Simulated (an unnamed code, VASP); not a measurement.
# SiBPC (SiC/BP (110)) in two plane-wave programs, part 2 of 2

Wanted: the spread between two codes on one cell, functional and k mesh.

VASP 6.6.1 and the unnamed code.

So far. Step 2 (VASP: single point, LDA): The run ends at a pressure of 4.65 GPa, with forces up to 0.18 eV/Å.

**3. The unnamed code: single point, LDA**

Level of this step: the unnamed code beside VASP: Kohn-Sham DFT, plane waves, LDA (unnamed code).

The unnamed code runs on its default PAW (the set named soft_2) files.

The same cell, functional (in two slightly different forms), mesh and smearing now go to the unnamed code, which takes its cutoff from its data sets.

Contents of input.yaml:

```yaml
crystal:
  lattice:
    - [3.062840765, 0.0, 0.0]
    - [0.0, 4.331438594, 0.0]
    - [0.0, 0.0, 19.0734478701]
  atoms:
    - { symbol: Si, position: [0.0, 0.0386690319, 0.0043551631] }
    - { symbol: Si, position: [0.5, 0.5295944772, 0.0805387121] }
    - { symbol: Si, position: [0.0, 0.0290828084, 0.1635625506] }
    - { symbol: Si, position: [0.5, 0.5290828084, 0.2430437374] }
    - { symbol: Si, position: [0.0, 0.0295944772, 0.3260675769] }
    - { symbol: Si, position: [0.5, 0.5386690319, 0.4022511249] }
    - { symbol: C, position: [0.5, 0.2795414559, 0.9988010865] }
    - { symbol: C, position: [0.0, 0.7778246496, 0.0828915137] }
    - { symbol: C, position: [0.5, 0.2782585742, 0.161969816] }
    - { symbol: C, position: [0.0, 0.7782585742, 0.244636472] }
    - { symbol: C, position: [0.5, 0.2778246496, 0.3237147753] }
    - { symbol: C, position: [0.0, 0.7795414559, 0.4078052015] }
    - { symbol: B, position: [0.0, 0.9618525234, 0.4842882146] }
    - { symbol: B, position: [0.5, 0.4686164155, 0.5779116317] }
    - { symbol: B, position: [0.0, 0.9685916415, 0.6592128022] }
    - { symbol: B, position: [0.5, 0.4685916415, 0.7473934858] }
    - { symbol: B, position: [0.0, 0.9686164155, 0.8286946563] }
    - { symbol: B, position: [0.5, 0.4618525234, 0.9223180734] }
    - { symbol: P, position: [0.5, 0.2205993951, 0.4943654122] }
    - { symbol: P, position: [0.0, 0.7240806423, 0.5734836371] }
    - { symbol: P, position: [0.5, 0.2232883849, 0.6623230364] }
    - { symbol: P, position: [0.0, 0.7232883849, 0.7442832516] }
    - { symbol: P, position: [0.5, 0.2240806423, 0.8331226509] }
    - { symbol: P, position: [0.0, 0.7205993951, 0.9122408758] }
hamiltonian:
  xc: lda
  pseudopotentials: { kind: paw }
kpoints:
  mp_grid: { grid: [7, 5, 1] }
scf:
  occupations: { method: gaussian, width: 0.05 }
  n_extra_bands: 10
output:
  forces: true
  eigenvalues: true
```

Command:

```sh
$ dft run input.yaml --threads 8 --pin off --max-ram 18432MiB --backend cpu --events-out ev --progress --plain --runs-dir out
```

Numbers of over 12 decimals in the logs are rounded to 6 here.

What it wrote:

```text
scf.n_extra_bands = 10 over 48 filled bands (N_el = 96.0): the run solves 58 bands
Engine: dft, aarch64-unknown-linux-gnu
Pseudopotentials: kind: paw
Pseudopotential: Si, paw, valence charge 4, recommended cutoff 420 eV (normal), Si.paw
Pseudopotential: C, paw, valence charge 4, recommended cutoff 420 eV (normal), C.paw
Pseudopotential: B, paw, valence charge 3, recommended cutoff 420 eV (normal), B.paw
Pseudopotential: P, paw, valence charge 5, recommended cutoff 420 eV (normal), P.paw
Functional definition: SPW92
  exchange = slater_x
  correlation = pw_c
Crystal: 24 atoms, lattice volume = 253.038 Å³
Basis set: ecut = 420 eV, 4931 PW (Γ)
Bands: 58, of which v1, the nominal top of the filled ones, is band 48 counted from 1 (47 counted from 0)
Symmetry: 4 space group operations
Space group: Pmn21 (ITA 31), of the structure as read, at distance tolerance 6.3e-5 Å
k-points: 12 of 35 (time reversal used)
Non-local potential: Si, projectors of the file, l = 0: 2, l = 1: 2, l = 2: 2
Non-local potential: C, projectors of the file, l = 0: 2, l = 1: 2, l = 2: 1
Non-local potential: B, projectors of the file, l = 0: 2, l = 1: 2, l = 2: 1
Non-local potential: P, projectors of the file, l = 0: 2, l = 1: 2, l = 2: 2
PAW form: soft (Blöchl's): semilocal exchange-correlation on the pseudo side does not see the compensation charge
PAW frozen core: Si, regenerated for the run's functional, and the local potential with it (the file was generated under x = pbe(κ = 0.804, μ = 0.219515), c = pbe(β = 0.066725))
PAW frozen core: C, regenerated for the run's functional, and the local potential with it (the file was generated under x = pbe(κ = 0.804, μ = 0.219515), c = pbe(β = 0.066725))
PAW frozen core: B, regenerated for the run's functional, and the local potential with it (the file was generated under x = pbe(κ = 0.804, μ = 0.219515), c = pbe(β = 0.066725))
PAW frozen core: P, regenerated for the run's functional, and the local potential with it (the file was generated under x = pbe(κ = 0.804, μ = 0.219515), c = pbe(β = 0.066725))
PAW one-centre angular grid: Si, 110 points (default); XC on 64 Gauss nodes
PAW one-centre angular grid: C, 110 points (default); XC on 64 Gauss nodes
PAW one-centre angular grid: B, 110 points (default); XC on 64 Gauss nodes
PAW one-centre angular grid: P, 110 points (default); XC on 64 Gauss nodes
Initial density: superposition of atomic densities (neutral atoms: chi_scale 0, normalization atom), corrected by the library's trained network
Initial wavefunctions: pseudopotential atomic-orbital guess
Functional: x = slater, c = lda
SCF iter   1: F=—  HF=-10371.553112 eV  |F-HF|=—  |Δ(HF+E_count)|=         —  Δρ=6.44e-3  dr2=2.75e-1  ethr=1.77e-3  ⟨swp⟩=10.3  Hψ=3924  notcnv=0  defer=3
preconditioner: auto → Resta (q_TF=auto, 2.321 Å⁻¹)  ε∞=6.2  [insulator: Δε(μ)=0.379 eV  Ē_g=9.982 eV  σ=0.050 eV  W_gap=1.00  n_scr=50 (ndim 8)  ℏωp=22.9 eV  f_vac=0.000  D(μ)=0.00/eV (n_scr^D=0)  ε∞_Penn≈6.2]
SCF iter   2: F=—  HF=-10371.508874 eV  |F-HF|=—  |Δ(HF+E_count)|=   4.42e-2  Δρ=3.18e-3  dr2=3.77e-2  ethr=2.87e-4  ⟨swp⟩=2.8  Hψ=939  notcnv=0  defer=51
SCF iter   3: F=—  HF=-10371.501424 eV  |F-HF|=—  |Δ(HF+E_count)|=   7.45e-3  Δρ=1.01e-3  dr2=2.27e-3  ethr=3.93e-5  ⟨swp⟩=2.1  Hψ=896  notcnv=0  defer=52
SCF iter   4: F=—  HF=-10371.500862 eV  |F-HF|=—  |Δ(HF+E_count)|=   5.61e-4  Δρ=2.41e-4  dr2=1.56e-4  ethr=2.36e-6  ⟨swp⟩=2.0  Hψ=1091  notcnv=0  defer=52
SCF iter   5: F=—  HF=-10371.500836 eV  |F-HF|=—  |Δ(HF+E_count)|=   2.63e-5  Δρ=6.04e-5  dr2=8.56e-6  ethr=1.63e-7  ⟨swp⟩=2.0  Hψ=1199  notcnv=0  defer=52
SCF iter   6: F=—  HF=-10371.500743 eV  |F-HF|=—  |Δ(HF+E_count)|=   9.28e-5  Δρ=1.68e-5  dr2=6.05e-7  ethr=8.92e-9  ⟨swp⟩=2.7  Hψ=1199  notcnv=0  defer=55
SCF iter   7: F=-10371.500743 eV  HF=-10371.500743 eV  |F-HF|=2.76e-8  |Δ(HF+E_count)|=   4.81e-8  Δρ=3.78e-6  dr2=4.19e-8  ethr=1.04e-10  ⟨swp⟩=15.9  Hψ=3830  notcnv=0
SCF 1 converged in 7 iterations: F = -10371.500743 eV  dr2 = 4.19e-8
  greatest PAW one-centre occupation: 0.777 electrons in one spin orbital (limit 2), on the P atom at site 23 (counted from 0), in its partial waves of l = 0
SCF converged after 7 iterations
Free energy (F): -10371.500743 eV
Harris-Foulkes:  -10371.500743 eV  (|F-HF|=2.76e-8)
Internal energy: -10371.500382 eV  (E = F + TS)
E sigma→0 (E₀):  -10371.500562 eV
Entropy (-TS):   -0.000361 eV (-0.015 meV/atom)
Fermi energy:    10.547587 eV
--- Per-component energies (eV) ---
  E_band       = 328.928279
  E_kinetic    = 1572.556812
  E_local      = -1064.900546  (includes V_loc(G=0)·N_el)
  E_nonlocal   = 610.770876
  E_hartree    = 307.193428
  E_xc         = -1203.586796
  E_vxc        = -1270.800444  (∫ρ·V_xc dr)
  E_paw        = -7145.729107  (= ΣΔE_a)
  E_vpaw       = -133.084121  (= ΣTr[D̂ρ^β])
  E_aug_tail   = 0.000085  (compensation charges beyond the density's cutoff)
  E_ewald      = -3449.667228
  E_core_change = 1.862094  (= ΣΔE_core)
  E_smearing   = -0.000361  (= −TS)
  E_closure    = -0.000000  (closes the sum)
  Σ components = -10371.500743   (vs F -10371.500743, Δ=0.00e0)
--- Forces (eV/Å), atoms counted from 1 ---
  atom   1  Si     0.00000000    -0.13041481     0.03952785
  atom   2  Si     0.00000000    -0.11049184     0.02129100
  atom   3  Si     0.00000000    -0.13119174    -0.01049839
  atom   4  Si     0.00000000    -0.13119174     0.01049839
  atom   5  Si     0.00000000    -0.11049184    -0.02129100
  atom   6  Si     0.00000000    -0.13041481    -0.03952785
  atom   7  C      0.00000000     0.12406635    -0.01835771
  atom   8  C      0.00000000     0.15953420    -0.00131723
  atom   9  C     -0.00000000     0.13193031     0.01342773
  atom  10  C     -0.00000000     0.13193031    -0.01342773
  atom  11  C      0.00000000     0.15953420     0.00131723
  atom  12  C      0.00000000     0.12406635     0.01835771
  atom  13  B     -0.00000000    -0.12717685    -0.07259912
  atom  14  B      0.00000000    -0.17897973     0.00445829
  atom  15  B      0.00000000    -0.16304620     0.01077371
  atom  16  B      0.00000000    -0.16304620    -0.01077371
  atom  17  B      0.00000000    -0.17897973    -0.00445829
  atom  18  B     -0.00000000    -0.12717685     0.07259912
  atom  19  P      0.00000000     0.14029803     0.01136486
  atom  20  P      0.00000000     0.12556646     0.00743740
  atom  21  P      0.00000000     0.15991156    -0.01177825
  atom  22  P      0.00000000     0.15991156     0.01177825
  atom  23  P      0.00000000     0.12556646    -0.00743740
  atom  24  P      0.00000000     0.14029803    -0.01136486
  max |Σ_I F_I| component: 1.15e-5 eV/Å
--- Band table (eV; the first three rows and the last of 12) ---
  k-point 0: bands = [... 44 lower, 9.8815, 10.1781, 10.2574, 10.4864, 10.6087, 11.9323, 11.9440, 12.3128, ... 6 higher]
  k-point 1: bands = [... 44 lower, 9.7407, 9.7932, 9.8091, 9.8621, 10.9626, 12.0971, 12.2639, 12.8406, ... 6 higher]
  k-point 2: bands = [... 44 lower, 8.9937, 9.0541, 9.0848, 9.1182, 11.8187, 12.7391, 12.9788, 13.1315, ... 6 higher]
  k-point 11: bands = [... 44 lower, 7.9426, 8.0440, 8.3270, 8.4978, 13.2624, 13.3925, 13.6834, 13.7027, ... 6 higher]
```

It took 4.8 s on 8 threads of Arm Neoverse N1, shared host; peak memory 0.85 GiB; 35 s of CPU time.

**4. Side by side**

Known differences besides the PAW data sets themselves: the two LDA forms differ slightly; the cutoff is 420 eV in the unnamed code and 520 eV in VASP; the unnamed code makes its cores anew for this functional, VASP keeps those of its LDA data sets. Total energies have different zeros and are not compared.

Both answers:

```
              quantity  unnamed  VASP  difference
gap on the k mesh (eV)   0.122  0.114      +0.009
```

Forces on 10 of the 24 atoms, picked by the larger force of the two programs (eV/Å; atoms numbered as in POSCAR):

```
atom        unnamed x, y, z           VASP x, y, z
 Si1   0.000, -0.130, 0.040   0.000, -0.145, 0.023
 Si6  0.000, -0.130, -0.040  0.000, -0.145, -0.023
  C8   0.000, 0.160, -0.001   0.000, 0.159, -0.003
 C11    0.000, 0.160, 0.001    0.000, 0.159, 0.003
 B14   0.000, -0.179, 0.004   0.000, -0.176, 0.003
 B15   0.000, -0.163, 0.011   0.000, -0.159, 0.011
 B16  0.000, -0.163, -0.011  0.000, -0.159, -0.011
 B17  0.000, -0.179, -0.004  0.000, -0.176, -0.003
 P21   0.000, 0.160, -0.012   0.000, 0.157, -0.012
 P22    0.000, 0.160, 0.012    0.000, 0.157, 0.012
```

The forces differ by 5.8 meV/Å r.m.s., which is 7.1 % of the r.m.s. force of 0.08 eV/Å (both taken over all components).

**5. Results**

| Property | Result |
| --- | --- |
| r.m.s. force difference (single point, LDA) | 5.8 meV/Å |

The r.m.s. force difference is 5.8 meV/Å (single point, LDA), within the 12 meV/Å picked in this series as the mark of a large difference. How closely two codes agree says nothing of how well the functional describes the real material.

[Lines on the potential files, build, host, timing and source positions are cut from VASP's logs without a mark.]

[Logs are printed without paths, hosts, clocks, repeated set-up lines and the standing remarks that a program may print on its own settings, such as how far it seeks lower states.]

[Hosts, paths, dates, database ids (printed as entryN), source tags and the programs' standing remarks are cut or masked in the printed files.]
